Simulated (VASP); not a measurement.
Here is the system:

```xyz
5
Lattice="3.9692 0.0000 0.0000 0.0000 3.9692 0.0000 0.0000 0.0000 3.9692" Properties=species:S:1:pos:R:3 pbc="T T T"
Sr     0.0000     0.0000     0.0000
V      1.9846     1.9846     1.9846
O      1.9846     0.0000     1.9846
O      0.0000     1.9846     1.9846
O      1.9846     1.9846     0.0000
```

Computed with PBE GGA, VASP's PBE PAW potentials (set 64) (plane waves; VASP). Run with 400 eV cut-off, 7×7×7 Γ-centred mesh, Gaussian smearing of 0.10 eV, potentials Sr_sv V_sv O.

At this cut-off the stress carries a Pulay error, which pulls relaxed volumes low. Energy and stress use the plane-wave basis of the starting cell. The run has a spin-polarised start. Other spin orders were not tried in this run.

Task: The ions, cell shape and volume are relaxed. Which structure does the run end with?

Result: 
```xyz
5
Lattice="3.8441 0.0000 0.0000 0.0000 3.8441 0.0000 0.0000 0.0000 3.8441" Properties=species:S:1:pos:R:3 pbc="T T T"
Sr     0.0000     0.0000     0.0000
V      1.9220     1.9220     1.9220
O      1.9220     0.0000     1.9220
O      0.0000     1.9220     1.9220
O      1.9220     1.9220     0.0000
```
Space group Pm-3m (221), at a tolerance of 0.03 Å. The cell ends with 0.00 μB, on the sites 0.00 0.00 0.00 0.00 0.00 μB.

Task: How do energy and volume change from the first to the last step?

Result: The energy (σ→0) changes by -66.8 meV/atom and the volume by -9.2 %, in 4 ionic steps.

The structure comes from a computed database's SrVO3 entry, with the cell scaled away from the entry's size before the run, so the changes in energy and volume depend on that start; how it stands against other phases isn't given here. This run relaxes it. Symmetry was kept, so distortions that lower it aren't found. The run is one of a series of settings (EDIFFG = -0.01, IBRION = 2, ISIF = 3, NSW = 50 against the base run), some of them coarse on purpose.
